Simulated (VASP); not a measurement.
Consider the following.

```
MoS2
1.0
    1.48166    -2.56631     0.00000
    1.48166     2.56631     0.00000
    0.00000     0.00000    10.75620
Mo S
2 4
Direct
  0.33333   0.66667   0.25000
  0.66667   0.33333   0.75000
  0.33333   0.66667   0.89663
  0.66667   0.33333   0.39663
  0.66667   0.33333   0.10337
  0.33333   0.66667   0.60337
```

The numbers are results of PBEsol GGA, VASP's PBE PAW potentials (set 64) (plane waves; VASP 6.6.1), not measurements. Run with 500 eV cut-off, 12×12×3 Γ-centred mesh, first-order Methfessel-Paxton smearing of 0.10 eV, potentials Mo_sv S.

Energy and stress use the plane-wave basis of the starting cell. Without a dispersion term in the relaxation, distances and binding between the weakly bound layers, chains or molecules are unreliable, and so is what depends on them.

Problem. The starting cell is already compressed, with a computed pressure of about 30 GPa. The ions, cell shape and volume at an external pressure of 45.0 GPa are relaxed. What does this cell relax into?

Solution. 
```
MoS2
1.0
    1.45060    -2.51251     0.00000
    1.45060     2.51251     0.00000
    0.00000     0.00000    10.51816
Mo S
2 4
Direct
  0.33333   0.66667   0.25000
  0.66667   0.33333   0.75000
  0.33333   0.66667   0.90068
  0.66667   0.33333   0.40068
  0.66667   0.33333   0.09932
  0.33333   0.66667   0.59932
```
Space group P6_3/mmc (194), at a tolerance of 0.03 Å.

Problem. How do energy and volume change from the first to the last step?

Solution. The energy (σ→0) changes by +198.1 meV/atom and the volume by -6.3 %, in 11 ionic steps.

The compound is MoS2 in the 2H layered structure. This run relaxes it under an external pressure of 45 GPa. Symmetry was kept, so distortions that lower it aren't found.
